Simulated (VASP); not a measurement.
Data:

```
CELL_PARAMETERS angstrom
      3.38301     0.00000     0.00000
     -1.69150     2.92977     0.00000
      0.00000     0.00000    13.99820
ATOMIC_POSITIONS crystal
  W  0.66667 0.33333 0.75000
  W  0.33333 0.66667 0.25000
  Se 0.33333 0.66667 0.87100
  Se 0.66667 0.33333 0.12900
  Se 0.66667 0.33333 0.37100
  Se 0.33333 0.66667 0.62900
```

Level of theory: PBE GGA, VASP's PBE PAW potentials (set 64) (plane waves; VASP). Settings: 420 eV cut-off, 13×13×3 Γ-centred mesh, Fermi-Dirac smearing of 0.010 eV, potentials W_sv Se.

Q: The ions, cell shape and volume are relaxed. Which structure does the run end with?

A: 
```
CELL_PARAMETERS angstrom
      3.32313     0.00000     0.00000
     -1.66156     2.87791     0.00000
      0.00000     0.00000    14.78188
ATOMIC_POSITIONS crystal
  W  0.66667 0.33333 0.75000
  W  0.33333 0.66667 0.25000
  Se 0.33333 0.66667 0.86364
  Se 0.66667 0.33333 0.13636
  Se 0.66667 0.33333 0.36364
  Se 0.33333 0.66667 0.63636
```
Space group P6_3/mmc (194), at a tolerance of 0.03 Å.

Q: How do energy and volume change from the first to the last step?

A: The energy (σ→0) changes by -17.2 meV/atom and the volume by +1.9 %, in 24 ionic steps.

The structure comes from a computed database's WSe2 entry, with its cell scaled before the run, so the changes in energy and volume depend on that starting cell; how it stands against other phases isn't given here. This run relaxes it. WSe2 is layered, and plain PBE lacks the dispersion forces that hold the layers together, so the relaxed c and volume aren't reliable guides to the real crystal. Symmetry was kept, so distortions that lower it aren't found. The run is one of a series of settings (EDIFF = 1E-09, EDIFFG = -0.005, ENCUT = 420, IBRION = 2, ISIF = 3, NSW = 50, KPOINTS 13×13×3 Γ-centred mesh against the base run), some of them coarse on purpose.
